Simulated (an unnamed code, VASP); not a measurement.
**Two plane-wave programs on BaSc4**

File INCAR:

```
ALGO = Normal ; EDIFF = 1E-7
EDIFFG = -0.04 ; ENCUT = 600
GGA = PE ; IBRION = 2
ISIF = 3 ; ISMEAR = 0
LASPH = True ; LCHARG = False
LREAL = False ; LWAVE = False
NELM = 100 ; NSW = 90
PREC = Accurate ; SIGMA = 0.1
```

Contents of KPOINTS:

```
k-points
0
Gamma
  4 4 4
```

File POSCAR:

```
BaSc4
1.0
    4.8624251600      0.0000000000      0.0000000000
    0.0000000000      4.8624251600      0.0000000000
    0.0000000000      0.0000000000      4.8624251600
Ba Sc
1 4
Direct
    0.0000000000      0.0000000000      0.0000000000
    0.0000000000      0.5000000000      0.5000000000
    0.5000000000      0.0000000000      0.5000000000
    0.5000000000      0.5000000000      0.0000000000
    0.5000000000      0.5000000000      0.5000000000
```

Input for the unnamed code:

```yaml
crystal:
  lattice:
    - [4.86242516, 0.0, 0.0]
    - [0.0, 4.86242516, 0.0]
    - [0.0, 0.0, 4.86242516]
  atoms:
    - { symbol: Ba, position: [0.0, 0.0, 0.0] }
    - { symbol: Sc, position: [0.0, 0.5, 0.5] }
    - { symbol: Sc, position: [0.5, 0.0, 0.5] }
    - { symbol: Sc, position: [0.5, 0.5, 0.0] }
    - { symbol: Sc, position: [0.5, 0.5, 0.5] }
basis:
  ecutwfc: 420
kpoints:
  mp_grid: { grid: [4, 4, 4] }
hamiltonian:
  xc: pbe
scf:
  occupations: { method: gaussian, width: 0.1 }
  lower_state_search: "off"
output:
  forces: true
  stress: true
  eigenvalues: true
relax:
  adjacent_minimum: "off"
  f_tol: 0.04
  max_steps: 70
  cell: { stress_tol: 0.4 }
```

Alike in both runs: task relaxation of cell and atoms; functional PBE; k mesh 4 × 4 × 4; occupations gaussian, width 0.1 eV; no spin polarisation.

```csv
,VASP,unnamed code
version,VASP 6.6.1,unnamed code
potentials or method,"VASP PAW PBE potentials, release 64 (Ba_sv, Sc_sv)","scalar-relativistic, plane waves, PAW"
plane-wave cutoff (eV),600,420
valence electrons in the cell,54,54
```

|  | VASP | unnamed code | unnamed code less VASP |
| --- | --- | --- | --- |
| gap on the k mesh at the Fermi level, each at its own relaxed structure (eV) | none | none | - |
| relaxed volume (Å³/atom) | 33.36 | 32.86 | -0.498 |
| relaxed cell length with the largest relative difference (Å) | 5.505 | 5.477 | -0.0275 |
| energy change over the relaxation (meV/atom) | -449 | -436 | +13.4 |

A gap of «none» marks a metal or a gap that the smearing closes.

Caveats: the volume moved by over 15 % (VASP). The runs have no spin-orbit coupling, so splittings on Ba are missing.

Time and hardware:

|  | unnamed code | VASP |
| --- | --- | --- |
| wall time | 16 s | not given |
| run on | 1 thread | 1 core |
| processor | Arm Neoverse V2 | Intel Xeon Platinum 8259CL (Skylake/Cascade Lake) |
| launch command | `dft run input.yaml --threads 1 --pin off --max-ram 2048MiB --backend cpu --events-out ev --progress --plain --runs-dir out` | `mpirun -np 1 vasp_std > vasp.out` |

Each run was timed once on a host shared with other jobs, which can slow it. The unnamed code's time covers its whole relaxation, of 5 steps. The unnamed code was a development build. These times show the scale of the cost.
